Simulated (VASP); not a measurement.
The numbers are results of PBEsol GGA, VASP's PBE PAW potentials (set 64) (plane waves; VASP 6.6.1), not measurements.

The input files of a VASP run:

### POSCAR
```
MoN
1.0
  2.8465415240   0.0000000237   0.0000000000
 -1.4232702209   2.4651774602   0.0000000000
  0.0000000000   0.0000000000   2.8244022634
Mo N
1 1
Direct
  0.0000000000   0.0000000000   1.0000000000
  0.6666670000   0.3333330000   0.5000000000
```

### KPOINTS
```
Automatic mesh
0
Gamma
13 13 12
0 0 0
```

**INCAR**
```
SYSTEM = MoN
PREC = Accurate; ENCUT = 520; LREAL = .FALSE.
LASPH = .TRUE.
EDIFF = 1E-6; NELM = 100; ALGO = Normal
LMAXMIX = 4
ISMEAR = 1; SIGMA = 0.1
GGA = PS
IBRION = 2; NSW = 60; ISIF = 3
EDIFFG = -0.01
LWAVE = .FALSE.; LCHARG = .FALSE.
```

POTCAR, in this order: Mo_sv N (PBE.64 set). Program: vasp_std.

The resulting files:

OSZICAR:
```
       N       E                     dE             d eps       ncg     rms          rms(c)
DAV:   1     0.135961022733E+03    0.13596E+03   -0.10820E+04  3822   0.147E+03
DAV:   2    -0.198650512181E+02   -0.15583E+03   -0.15278E+03  4662   0.402E+02
DAV:   3    -0.239792041427E+02   -0.41142E+01   -0.40668E+01  4315   0.664E+01
DAV:   4    -0.240085565725E+02   -0.29352E-01   -0.29334E-01  4297   0.551E+00
DAV:   5    -0.240088144948E+02   -0.25792E-03   -0.25791E-03  4271   0.418E-01    0.317E+01
DAV:   6    -0.217428654836E+02    0.22659E+01   -0.13029E+01  4258   0.353E+01    0.852E+00
DAV:   7    -0.214286848629E+02    0.31418E+00   -0.15729E+00  4147   0.119E+01    0.832E+00
DAV:   8    -0.213892745892E+02    0.39410E-01   -0.19333E-01  3947   0.483E+00    0.757E-01
DAV:   9    -0.213869186918E+02    0.23559E-02   -0.70558E-03  3977   0.105E+00    0.203E-01
DAV:  10    -0.213866492308E+02    0.26946E-03   -0.19029E-03  4042   0.499E-01    0.743E-02
DAV:  11    -0.213866525451E+02   -0.33143E-05   -0.11223E-04  3922   0.128E-01    0.619E-02
DAV:  12    -0.213866466720E+02    0.58731E-05   -0.26137E-05  3882   0.581E-02    0.188E-03
DAV:  13    -0.213866466190E+02    0.53058E-07   -0.35930E-07  2041   0.769E-03
   1 F= -.21386647E+02 E0= -.21386719E+02  d E =-.213866E+02
       N       E                     dE             d eps       ncg     rms          rms(c)
DAV:   1    -0.213886971686E+02   -0.20505E-02   -0.85180E-02  3822   0.340E+00    0.449E-01
DAV:   2    -0.213870819392E+02    0.16152E-02   -0.44974E-03  3982   0.720E-01    0.147E-01
DAV:   3    -0.213867516874E+02    0.33025E-03   -0.82422E-04  4187   0.261E-01    0.665E-02
DAV:   4    -0.213866984644E+02    0.53223E-04   -0.18433E-04  3972   0.145E-01    0.180E-02
DAV:   5    -0.213866966470E+02    0.18174E-05   -0.95244E-06  3927   0.310E-02    0.475E-03
DAV:   6    -0.213866960615E+02    0.58543E-06   -0.82304E-07  1946   0.854E-03
   2 F= -.21386696E+02 E0= -.21386808E+02  d E =-.494426E-04
       N       E                     dE             d eps       ncg     rms          rms(c)
DAV:   1    -0.213871408976E+02   -0.44425E-03   -0.15932E-02  3822   0.147E+00    0.195E-01
DAV:   2    -0.213868379743E+02    0.30292E-03   -0.82955E-04  3987   0.309E-01    0.636E-02
DAV:   3    -0.213867769861E+02    0.60988E-04   -0.15407E-04  4177   0.113E-01    0.282E-02
DAV:   4    -0.213867676080E+02    0.93781E-05   -0.33526E-05  3972   0.621E-02    0.788E-03
DAV:   5    -0.213867682562E+02   -0.64823E-06   -0.16940E-06  2661   0.134E-02
   3 F= -.21386768E+02 E0= -.21386862E+02  d E =-.121637E-03
       N       E                     dE             d eps       ncg     rms          rms(c)
DAV:   1    -0.213876807444E+02   -0.91314E-03   -0.31336E-02  3822   0.217E+00    0.349E-01
DAV:   2    -0.213868724918E+02    0.80825E-03   -0.20744E-03  3867   0.542E-01    0.802E-02
DAV:   3    -0.213867519981E+02    0.12049E-03   -0.41019E-04  4237   0.183E-01    0.253E-02
DAV:   4    -0.213867430161E+02    0.89821E-05   -0.46764E-05  4072   0.790E-02    0.276E-02
DAV:   5    -0.213867465554E+02   -0.35393E-05   -0.24112E-06  3514   0.169E-02    0.363E-03
DAV:   6    -0.213867468015E+02   -0.24613E-06   -0.42992E-07  1911   0.622E-03
   4 F= -.21386747E+02 E0= -.21386855E+02  d E =0.214547E-04
       N       E                     dE             d eps       ncg     rms          rms(c)
DAV:   1    -0.213871167361E+02   -0.37018E-03   -0.11020E-02  3822   0.129E+00    0.206E-01
DAV:   2    -0.213868357553E+02    0.28098E-03   -0.73295E-04  3867   0.322E-01    0.478E-02
DAV:   3    -0.213867921739E+02    0.43581E-04   -0.14444E-04  4227   0.109E-01    0.149E-02
DAV:   4    -0.213867883668E+02    0.38071E-05   -0.16702E-05  4067   0.472E-02    0.160E-02
DAV:   5    -0.213867877795E+02    0.58728E-06   -0.80584E-07  2077   0.101E-02
   5 F= -.21386788E+02 E0= -.21386887E+02  d E =-.195233E-04
```

### OUTCAR
```
------------------------ aborting loop because EDIFF is reached ----------------------------------------
  FORCE on cell =-STRESS in cart. coord.  units (eV):
  Direction    XX          YY          ZZ          XY          YZ          ZX
  --------------------------------------------------------------------------------------
  Total        0.0056778      0.0056778      0.0004136      0.0000000      0.0000000      0.0000000
  in kB        0.4588444      0.4588445      0.0334232      0.0000001      0.0000000      0.0000000
  external PRESSURE =       0.3170374 kB  Pullay stress =       0.0000000 kB
  volume of cell :       19.83
      direct lattice vectors                 reciprocal lattice vectors
     2.844268290  0.000000023  0.000000000     0.351584272  0.202987181 -0.000000000
    -1.422133605  2.463208782 -0.000000000    -0.000000003  0.405974517  0.000000000
     0.000000000 -0.000000000  2.829775703    -0.000000000  0.000000000  0.353384899
  FREE ENERGIE OF THE ION-ELECTRON SYSTEM (eV)
  ---------------------------------------------------
  free  energy   TOTEN  =       -21.3867877795 eV

  energy  without entropy=      -21.3870855959  energy(sigma->0) =      -21.38688705

 reached required accuracy - stopping structural energy minimisation
```
(Selected blocks of OUTCAR.)

File CONTCAR:
```
MoN
   1.00000000000000
     2.8442682902024878    0.0000000231634518    0.0000000000000000
    -1.4221336048816371    2.4632087817734827   -0.0000000000000000
     0.0000000000000000   -0.0000000000000000    2.8297757029146808
  Mo              N
     1     1
Direct
     0.0000000000000000    0.0000000000000000    1.0000000000000000
     0.6666669999999968    0.3333330000000032    0.5000000000000000
```

The structure was generated: MoN was put into the WC type (P-6m2), which need not be its known phase. This run relaxes it. Symmetry was kept, so distortions that lower it aren't found. The start is the result of an earlier pass. The electron count is odd and the run is not spin-polarised, which forces a metal.
